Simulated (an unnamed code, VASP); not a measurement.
# Cross-check of Si27C26 (V_C) between VASP and the unnamed code

Aim: how closely do two programs agree when they are given the same cell, functional and k mesh? The cell is taken from a series of runs on this material, whose earlier steps may have relaxed, scaled, displaced or heated it; both programs get it as it stands.

Method: plane waves, with VASP 6.6.1 beside it; r2SCAN, in the unnamed code.

### 1. Set-up

The cell holds 53 atoms: 27 Si and 26 C. Its edges and angles: a = 9.242 Å, b = 9.242 Å, c = 9.242 Å, α = 60.0°, β = 60.0°, γ = 60.0°. It derives from SiC (SiC (F-43m)). Nearest the centre at fractional (0.417, 0.417, 0.417): Si23 at 1.93 Å, Si17 at 1.94 Å, Si15 at 1.94 Å, Si14 at 1.96 Å, C49 at 3.07 Å, C48 at 3.07 Å, C42 at 3.07 Å, C46 at 3.07 Å. The cell carries charge +2.

Structure file:

```cif
data_structure
_symmetry_space_group_name_H-M 'P 1'
_symmetry_Int_Tables_number 1
_cell_length_a 9.2417
_cell_length_b 9.2417
_cell_length_c 9.2417
_cell_angle_alpha 60.000
_cell_angle_beta 60.000
_cell_angle_gamma 60.000
_cell_volume 558.14
loop_
_atom_site_label
_atom_site_type_symbol
_atom_site_fract_x
_atom_site_fract_y
_atom_site_fract_z
_atom_site_occupancy
Si1 Si 0.99937 0.99970 0.00051 1
Si2 Si 0.99972 0.00050 0.33329 1
Si3 Si 0.99923 0.99975 0.66741 1
Si4 Si 0.99981 0.33264 0.00103 1
Si5 Si 0.99976 0.33235 0.33301 1
Si6 Si 0.99863 0.33276 0.66770 1
Si7 Si 0.99928 0.66659 0.00056 1
Si8 Si 0.99878 0.66690 0.33357 1
Si9 Si 0.99871 0.66700 0.66771 1
Si10 Si 0.33189 0.00048 0.00113 1
Si11 Si 0.33171 0.00039 0.33311 1
Si12 Si 0.33220 0.99916 0.66785 1
Si13 Si 0.33174 0.33235 0.00103 1
Si14 Si 0.32972 0.32935 0.33066 1
Si15 Si 0.33015 0.33153 0.67329 1
Si16 Si 0.33224 0.66690 0.00017 1
Si17 Si 0.33029 0.67311 0.33226 1
Si18 Si 0.33231 0.66687 0.66774 1
Si19 Si 0.66632 0.99964 0.00042 1
Si20 Si 0.66668 0.99894 0.33347 1
Si21 Si 0.66624 0.99956 0.66759 1
Si22 Si 0.66665 0.33268 0.99972 1
Si23 Si 0.67209 0.33105 0.33148 1
Si24 Si 0.66629 0.33288 0.66746 1
Si25 Si 0.66628 0.66689 0.00027 1
Si26 Si 0.66638 0.66678 0.33366 1
Si27 Si 0.66605 0.66636 0.66722 1
C28 C 0.08211 0.08300 0.08362 1
C29 C 0.08208 0.08311 0.41720 1
C30 C 0.08194 0.08315 0.75034 1
C31 C 0.08214 0.41658 0.08366 1
C32 C 0.08216 0.41701 0.41764 1
C33 C 0.08183 0.41701 0.74931 1
C34 C 0.08198 0.74976 0.08373 1
C35 C 0.08190 0.74875 0.41762 1
C36 C 0.08184 0.74976 0.75038 1
C37 C 0.41567 0.08304 0.08365 1
C38 C 0.41622 0.08245 0.41779 1
C39 C 0.41595 0.08302 0.74923 1
C40 C 0.41621 0.41698 0.08344 1
C41 C 0.41616 0.41720 0.74938 1
C42 C 0.41596 0.74859 0.08377 1
C43 C 0.41621 0.74905 0.41791 1
C44 C 0.41521 0.74979 0.75061 1
C45 C 0.74871 0.08306 0.08364 1
C46 C 0.74779 0.08278 0.41756 1
C47 C 0.74864 0.08304 0.75026 1
C48 C 0.74793 0.41692 0.08327 1
C49 C 0.74769 0.41713 0.41769 1
C50 C 0.74874 0.41642 0.75023 1
C51 C 0.74867 0.74970 0.08361 1
C52 C 0.74885 0.74965 0.41702 1
C53 C 0.74855 0.74974 0.75036 1
```

### 2. The unnamed code: single point, r2SCAN

The unnamed code runs on its PAW soft_1 files.

A single point takes one fixed geometry, so differences don't come from the geometry; what else differs is listed under the comparison.

The input, input.yaml:

```yaml
crystal:
  checkpoint: "../qp2_M2.relax.run"
  host: checkpoint
total_charge: 2
basis:
  ecutwfc: 500
  xc_grid: 2
hamiltonian:
  xc: r2scan
  pseudopotentials: { kind: paw, paw: { folder: soft_1 } }
kpoints:
  mp_grid: { grid: [2, 2, 2], shift: [0.5, 0.5, 0.5] }
magnetization:
  spin_polarized: true
  initial_magnetization: 2
  spin_locking: { lock_magnetization: hard }
scf:
  occupations: { method: fixed }
  max_iter: 100
output:
  forces: true
  eigenvalues: true
  charged_corrections:
    epsilon: 7.06
    static_epsilon: 10.43
    defect_position: [0.416667, 0.416667, 0.416667]
  eigenstates: { localisation: true }
  populations: true
  efg: {}
  band_densities: [{ bands: [v1, v1] }, { bands: [c1, c1] }]
  write_density: true
  write_potential: true
  volumetric_format: npy
checkpoint:
  read: "../qp2_M2.relax.run"
  write: "../qp2_M2.point.run"
  compress: false
  write_wavefunctions: false
  write_every: 100000
```

Run with:

```console
$ dft run input.yaml --threads 4 --pin off --max-ram 7536MiB --backend cpu --events-out ev --progress --plain --runs-dir out
```

Numbers of over 12 decimals in the logs are rounded to 6 here.

The program printed:

```text
Warning: This run holds its total moment fixed (magnetization.spin_locking.lock_magnetization: hard) and mixes its density by anderson or broyden (scf.mixing.algorithm, typed or taken by auto). Slabs with a fixed moment have converged under broyden above another state at the same moment, at the default mixing steps and at smaller ones, and under scf.lower_state_search: standard, light or off a state that such a mixer [...]
crystal.checkpoint: the structure is that of <dir>, a `relax` run, at its step 7: its result, under r2scan at a charge of 2 e; 53 atoms read, 0 with a starting moment; crystal.structure_sha256 for this input is
Engine: dft, x86_64-unknown-linux-gnu
Pseudopotentials: kind: paw
Pseudopotential: Si, paw, valence charge 4, recommended cutoff 500 eV (meta_gga), soft_1/Si.paw
Pseudopotential: C, paw, valence charge 4, recommended cutoff 500 eV (meta_gga), soft_1/C.paw
Functional definition: r2SCAN
  parameter k0 = 0.174
  parameter k1 = 0.065
  parameter a1 = 4.9479
  exchange = r2scan_x(k0 = k0, k1 = k1, a1 = a1)
  correlation = r2scan_c
Crystal: 53 atoms, lattice volume = 558.142 Å³
Basis set: ecut = 500 eV, 14163 PW (Γ), exchange–correlation on 144×144×144 points (8 copies of the dense FFT grid, shifted against one another)
Bands: 159, of which v1, the nominal top of the filled ones, is band 105 counted from 1 (104 counted from 0)
Symmetry: 1 space group operations
Space group: P1 (ITA 1), of the structure as read, at distance tolerance 8.2e-5 Å
Magnetic group: BNS 1.1 (UNI 1), of the structure as read, at distance tolerance 8.2e-5 Å
k-points: 4 of 8 (time reversal used)
Non-local potential: Si, projectors of the file, l = 0: 2, l = 1: 2, l = 2: 1
Non-local potential: C, projectors of the file, l = 0: 2, l = 1: 2, l = 2: 1
PAW form: soft (Blöchl's): semilocal exchange-correlation on the pseudo side does not see the compensation charge
PAW frozen core: Si, regenerated for the run's functional (the file was generated under x = pbe(κ = 0.804, μ = 0.219515), c = pbe(β = 0.066725))
PAW frozen core: C, regenerated for the run's functional (the file was generated under x = pbe(κ = 0.804, μ = 0.219515), c = pbe(β = 0.066725))
PAW one-centre angular grid: Si, 302 points (default); XC on 160 Gauss nodes
PAW one-centre angular grid: C, 302 points (default); XC on 219 of its mesh's 2255 points in the sphere
Initial density: read from a saved state, or passed on in memory by an earlier SCF of this step, an earlier step, the calling program or the single point that the run made first
Stability of the state it starts from, as read at its close in the collinear treatment: not read, because the mixer in use, unlike msr1, does not test its closes by its own steps (another_mixer); its run was given moments
Starting moments: Σ|m| = 2 μB on 53 of 53 sites; this step starts from the density that it was given
Initial wavefunctions: those read from a saved state, or passed on in memory by an earlier step or the calling program
Functional: x = r2scan, c = r2scan; τ floored in thin density (d = 2e-4 eV/Å³)
SCF iter   1: F=—  HF=-23829.240444 eV  |F-HF|=—  |Δ(HF+E_count)|=         —  Δρ=4.21e-7 (↑3.83e-7 ↓4.21e-7)  dr2=2.57e-9  dr2_τ=1.16e-11  dr2_m=2.87e-11  M=2.000 μB ∫|m|=2.116 μB  β_m=1.20  ethr=3.88e-12  ⟨swp⟩=3.5  Hψ=2982  notcnv=0
preconditioner: auto → Resta (q_TF=auto, 2.318 Å⁻¹)  ε∞=4.3  [insulator: Δε(μ)=0.001 eV  Ē_g=12.591 eV  n_scr=112 (ndim 8)  ℏωp=22.8 eV  f_vac=0.000  ε∞_Penn≈4.3]
spin=Collinear: Resta preconditioning applied to the charge; magnetization (m = ρ↑ − ρ↓) channel mixes plain (no charge-response kernel on spin).
SCF iter   2: F=-23829.240444 eV  HF=-23829.240444 eV  |F-HF|=9.53e-10  |Δ(HF+E_count)|=   1.07e-9  Δρ=3.10e-7 (↑2.92e-7 ↓3.10e-7)  dr2=1.41e-9  dr2_τ=6.48e-12  dr2_m=1.00e-11  M=2.000 μB ∫|m|=2.116 μB  ethr=1.22e-12  ⟨swp⟩=7.0  Hψ=5656  notcnv=0
SCF 1 converged in 2 iterations: F = -23829.240444 eV  dr2 = 1.41e-9
  greatest PAW one-centre occupation: 0.664 electrons in one spin orbital (limit 2), on the C atom at site 23 (counted from 0), in its partial waves of l = 0
this state was not tested for a lower state beside it, because the mixer in use, unlike msr1, does not test its closes by its own steps (another_mixer; see scf.mixing.algorithm and scf.lower_state_search)
SCF converged after 2 iterations
Magnetization: 2.0000 μB (106.0000 up, 104.0000 down)
Absolute magnetization: 2.1208 μB (∫|ρ↑−ρ↓|, with the PAW one-centre terms)
[...]
--- Charged-cell corrections in eV (Makov–Payne, q = +2.000 e, ε = 7.060 of the electrons, 10.430 with the ions) ---
  F (periodic)     = -23829.240444  (uncorrected; the corrections below are reported, never added to it)
  E_corr1          = +1.430985  (monopole, q²α_M/2εL)
  F Makov-Payne    = n/a  (the rows are of the electrons' constant alone; dft place-levels tells what screens the charge)
  no potential alignment in this run, which stands beside a crystal: run the host's input off dft write-host-input, and read the two finished runs by dft place-levels (neither reads a slab, a wire or a sheet, whose cell leaves a vacuum)
--- Band table (eV; the first three rows and the last of 8) ---
  k-point 0 ↑: bands = [... 101 lower, 8.4317, 8.4328, 8.9165, 8.9205, 11.2325, 11.7284, 11.7449, 12.1931, ... 50 higher]
  k-point 1 ↑: bands = [... 101 lower, 8.3234, 8.4106, 8.6303, 8.7931, 10.6769, 11.2331, 11.4942, 11.7094, ... 50 higher]
  k-point 2 ↑: bands = [... 101 lower, 8.3222, 8.4103, 8.6313, 8.7918, 10.6813, 11.2396, 11.4892, 11.7079, ... 50 higher]
  k-point 3 ↓: bands = [... 101 lower, 8.4448, 8.4896, 8.7101, 8.8876, 11.2758, 11.5138, 11.9797, 12.0212, ... 50 higher]
--- Löwdin populations: 53 sites ---
  site symbol       q [e]    m [muB]
     0     Si      2.9215    -0.0066
     1      C      4.9387     0.0492
     2     Si      2.9262     0.0191
     3      C      4.9417     0.0376
     4     Si      2.9218    -0.0061
     5      C      4.9345     0.0595
     6     Si      2.9259     0.0193
     7      C      4.9423     0.0359
     8     Si      2.9216     0.0098
     9      C      4.9190     0.0371
    10     Si      2.9147    -0.0022
    11      C      4.9179     0.0263
    12     Si      2.9218    -0.0060
    13      C      4.9344     0.0596
    14     Si      2.9147    -0.0023
    15      C      4.9172     0.0277
    16     Si      2.9152    -0.0014
    17      C      4.9339     0.0600
    18     Si      2.9269     0.0186
    19      C      4.9401     0.0416
    20     Si      2.9210     0.0105
    21      C      4.9182     0.0449
    22     Si      2.9148    -0.0028
    23      C      4.9159     0.0316
[...]
45     Si      2.9147    -0.0026
    46      C      4.9413     0.0377
    47     Si      2.9152    -0.0018
    48      C      4.9340     0.0597
    49     Si      2.9146    -0.0026
    50      C      4.9407     0.0393
    51     Si      2.9193    -0.0017
    52      C      4.9374     0.0495
  spilling = 0.010018 (of n_electrons = 210.000000)
--- Band densities, each state counted as filled ---
  window                                       electrons  max residual (eV)  cut levels
  bands: [v1, v1]                    1.000000 + 1.000000             1.1e-5           0
  bands: [c1, c1]                    1.000000 + 1.000000             1.6e-5           0
```

It took 71 s on 4 threads of Intel Xeon Platinum 8175M at 2.50GHz (Skylake/Cascade Lake), shared host; peak memory 2.7 GiB.

### 3. VASP: single point, r2SCAN

The same cell, functional and mesh now go to VASP, with its own data sets.

Lines of VASP's logs that name or quote its potential files are left out.

The input, INCAR:

```
SYSTEM = Si27C26
PREC = Accurate
ENCUT = 580
EDIFF = 1E-06
NELM = 200
ISMEAR = 0
SIGMA = 0.01
LREAL = Auto
ALGO = Normal
METAGGA = R2SCAN
LASPH = .TRUE.
NELECT = 210
NBANDS = 144
ISPIN = 2
MAGMOM = 0 0.01 0 0.01 0.01 0 0 0 0 0.01 0.01 0 0.01 0.03 0.05 0 0.05 0 0 0 0 0 0.04 0 0 0 0 0.03 0.02 0.04 0.02 0.03 0.02 0.04 0.02 0.04 0.03 0.03 0.02 0.03 0.03 0.02 0.04 0.03 0.04 0.02 0.04 0.02 0.03 0.02 0.04 0.02 0.03
LORBIT = 11
LWAVE = .FALSE.
LCHARG = .FALSE.
ISIF = 2
ISYM = 0
NUPDOWN = 2
GGA_COMPAT = .FALSE.
LMIXTAU = .TRUE.
KPAR = 4
```

The input, POSCAR:

```
Si27C26
1.0
    0.0000000000      6.5348887282      6.5348887282
    6.5348887282      0.0000000000      6.5348887282
    6.5348887282      6.5348887282      0.0000000000
Si C
27 26
Direct
    0.9993747658      0.9997028890      0.0005109716
    0.9997191589      0.0005041530      0.3332914886
    0.9992316357      0.9997544710      0.6674071997
    0.9998061671      0.3326392016      0.0010322754
    0.9997579834      0.3323484627      0.3330130330
    0.9986346551      0.3327638679      0.6676977381
    0.9992770250      0.6665910332      0.0005572810
    0.9987836325      0.6668963984      0.3335664060
    0.9987063143      0.6669972445      0.6677135099
    0.3318916464      0.0004755495      0.0011347361
    0.3317090856      0.0003901962      0.3331096081
    0.3322006031      0.9991567894      0.6678508922
    0.3317378081      0.3323522659      0.0010311414
    0.3297191116      0.3293521092      0.3306634108
    0.3301483628      0.3315258008      0.6732939605
    0.3322365027      0.6669029705      0.0001695918
    0.3302905158      0.6731057731      0.3322621139
    0.3323110944      0.6668702725      0.6677352408
    0.6663228069      0.9996385624      0.0004177661
    0.6666787875      0.9989362342      0.3334694341
    0.6662355970      0.9995634617      0.6675906096
    0.6666505379      0.3326798732      0.9997192496
    0.6720937986      0.3310468729      0.3314785584
    0.6662948414      0.3328825425      0.6674618546
    0.6662819010      0.6668879483      0.0002666442
    0.6663768018      0.6667752012      0.3336601871
    0.6660532586      0.6663622063      0.6672151118
    0.0821106584      0.0830016971      0.0836170011
    0.0820759784      0.0831051354      0.4171976913
    0.0819418453      0.0831492166      0.7503375545
    0.0821412505      0.4165848470      0.0836579515
    0.0821571865      0.4170149272      0.4176399570
    0.0818340231      0.4170053565      0.7493073597
    0.0819770950      0.7497636183      0.0837335107
    0.0818998810      0.7487547713      0.4176186061
    0.0818427284      0.7497643743      0.7503771529
    0.4156675939      0.0830407045      0.0836480772
    0.4162207171      0.0824496813      0.4177853258
    0.4159471986      0.0830191214      0.7492334272
    0.4162077957      0.4169826799      0.0834367609
    0.4161598007      0.4171992656      0.7493757148
    0.4159620357      0.7485884725      0.0837712504
    0.4162088327      0.7490513202      0.4179052833
    0.4152092145      0.7497865074      0.7506096112
    0.7487113498      0.0830639564      0.0836427388
    0.7477912989      0.0827819228      0.4175634457
    0.7486409141      0.0830405682      0.7502608425
    0.7479273244      0.4169152835      0.0832737732
    0.7476947236      0.4171342683      0.4176898780
    0.7487424784      0.4164223070      0.7502289286
    0.7486737025      0.7496974644      0.0836131074
    0.7488471775      0.7496451938      0.4170248116
    0.7485512249      0.7497438631      0.7503564704
```

The input, KPOINTS:

```
Points of the shifted mesh
8
Reciprocal
 0.2500000000  0.2500000000  0.2500000000 1
 0.2500000000  0.2500000000  0.7500000000 1
 0.2500000000  0.7500000000  0.2500000000 1
 0.2500000000  0.7500000000  0.7500000000 1
 0.7500000000  0.2500000000  0.2500000000 1
 0.7500000000  0.2500000000  0.7500000000 1
 0.7500000000  0.7500000000  0.2500000000 1
 0.7500000000  0.7500000000  0.7500000000 1
```

PAW data sets: Si and C (PBE family, release 64).

Run with:

```console
$ mpirun -np 8 vasp_std
```

The program printed:

```text
[banner, memory and clock lines left out]
running    8 mpi-ranks, on    1 nodes
[...]
|                                                                             |
|           W    W    AA    RRRRR   N    N  II  N    N   GGGG   !!!           |
|           W    W   A  A   R    R  NN   N  II  NN   N  G    G  !!!           |
|           W    W  A    A  R    R  N N  N  II  N N  N  G       !!!           |
|           W WW W  AAAAAA  RRRRR   N  N N  II  N  N N  G  GGG   !            |
|           WW  WW  A    A  R   R   N   NN  II  N   NN  G    G                |
|           W    W  A    A  R    R  N    N  II  N    N   GGGG   !!!           |
|                                                                             |
|     For optimal performance we recommend to set                             |
|       NCORE = 2 up to number-of-cores-per-socket                            |
|     NCORE specifies how many cores store one orbital (NPAR=cpu/NCORE).      |
|     This setting can greatly improve the performance of VASP for DFT.       |
[...]
DAV:   5    -0.602529852411E+03   -0.45227E-01   -0.45169E-01  5568   0.157E+00BRMIX: very serious problems
 the old and the new charge density differ
 old charge density:   212.00000 new  210.00000
BRMIX: very serious problems
 the old and the new charge density differ
 old charge density:   212.00000 new  210.00000
BRMIX: very serious problems
 the old and the new charge density differ
 old charge density:   212.00000 new  210.00000
BRMIX: very serious problems
 the old and the new charge density differ
 old charge density:   212.00000 new  210.00000
    0.469E+01
DAV:   6    -0.542864600851E+03    0.59665E+02   -0.14929E+02  5288   0.237E+01    0.265E+01
DAV:   7    -0.519236013056E+03    0.23629E+02   -0.11197E+01  5224   0.837E+00    0.117E+01
DAV:   8    -0.520712825305E+03   -0.14768E+01   -0.11319E+01  5376   0.845E+00    0.602E+00
DAV:   9    -0.523796255889E+03   -0.30834E+01   -0.26904E+00  5000   0.494E+00    0.246E+00
[...]
DAV:  18    -0.524226085442E+03   -0.33925E-05   -0.32919E-06  4224   0.561E-03    0.585E-03
DAV:  19    -0.524226086547E+03   -0.11050E-05   -0.25914E-06  3752   0.442E-03    0.494E-03
DAV:  20    -0.524226087382E+03   -0.83471E-06   -0.50182E-07  2752   0.220E-03
   1 F= -.52422609E+03 E0= -.52422474E+03  d E =-.268709E-02  mag=     2.0000
```

OUTCAR, selected parts (step 3):

```text
  FREE ENERGIE OF THE ION-ELECTRON SYSTEM (eV)
  ---------------------------------------------------
  free  energy   TOTEN  =      -524.2260873819 eV

  energy  without entropy=     -524.2234002930  energy(sigma->0) =     -524.22474384

 magnetization (x)
# of ion       s       p       d       tot
------------------------------------------
    1       -0.001   0.002   0.000   0.001
    2        0.005   0.005   0.000   0.010
    3       -0.001   0.001   0.000  -0.000
    4        0.005   0.005   0.000   0.010
    5        0.002   0.003   0.000   0.005
    6       -0.000   0.002   0.000   0.002
    7       -0.001   0.001   0.000  -0.000
    8       -0.001   0.002   0.000   0.002
    9       -0.000   0.003   0.000   0.002
   10        0.004   0.006   0.000   0.010
   11        0.002   0.003   0.000   0.005
   12       -0.001   0.002   0.000   0.002
   13        0.002   0.003   0.000   0.005
[...]
--------------------------------------------------
tot          0.164   0.863   0.000   1.027
```

The cell is charged against a uniform background.

The run ends at a pressure of -6.98 GPa, with forces up to 0.14 eV/Å.

### 4. Side by side

Known differences besides the potentials themselves: VASP starts from the moments at which the unnamed code ended; VASP keeps PBE cores, the unnamed code makes them for the functional; fixed occupations in the unnamed code, narrow Gaussian smearing in VASP; the cutoff is 500 eV in the unnamed code and 580 eV in VASP (PREC = Accurate, projectors in real space); site moments are counted in spheres of each program's own size. Total energies have different zeros and are not compared.

The two programs side by side:

```csv
quantity,unnamed code,VASP,difference
"total moment, fixed by the input (μB)",2.00,2.00,0.00
moment on Si17 (μB),0.05,0.09,-0.04
moment on Si15 (μB),0.04,0.08,-0.04
moment on Si23 (μB),0.04,0.08,-0.04
moment on Si14 (μB),0.04,0.05,-0.02
```

Forces on 7 of the 53 atoms, those with the largest forces and the largest differences (eV/Å; atoms numbered as in POSCAR):

```csv
atom,"unnamed code x, y, z","VASP x, y, z"
Si15,"0.004, 0.003, -0.001","0.015, -0.003, -0.116"
Si17,"-0.007, 0.001, -0.003","0.020, -0.106, 0.011"
Si21,"0.004, 0.000, -0.001","-0.057, 0.004, -0.009"
Si23,"0.005, 0.000, 0.000","-0.140, 0.008, 0.009"
Si25,"0.001, -0.002, -0.002","-0.061, -0.017, 0.008"
Si27,"0.006, 0.001, -0.002","0.049, 0.004, 0.030"
C40,"0.003, 0.002, 0.001","0.004, 0.045, 0.013"
```

The forces differ by 26 meV/Å r.m.s., where the r.m.s. force is 0.003 eV/Å in the unnamed code and 0.026 eV/Å in VASP: the atoms lie near their places of rest in the unnamed code, so a percentage would say little (all taken over all components). The cell carries a charge of +2 e against a uniform background, so its pressure also hangs on how the neutralising background is counted, and in a defect's cell a gap may be the spacing between its levels.

### 5. What came out

| Quantity | Value |
| --- | --- |
| r.m.s. force difference (single point, r2SCAN) | 26 meV/Å |

**Reading.** The r.m.s. force difference is 26 meV/Å (single point, r2SCAN), beyond the 12 meV/Å picked in this series as the mark of a large difference. What causes the difference of the single point, r2SCAN pair stays open here. How closely two codes agree says nothing of how well the functional describes the real material.

[Lines on the potential files, build, host, timing and source positions are cut from VASP's logs without a mark.]

[Logs are printed without paths, hosts, clocks, repeated set-up lines and the standing remarks that a program may print on its own settings, such as how far it seeks lower states.]

[Hosts, paths, dates, database ids (printed as entryN), source tags and the programs' standing remarks are cut or masked in the printed files.]

[VASP runs that did not converge can be left out without a line of their own.]
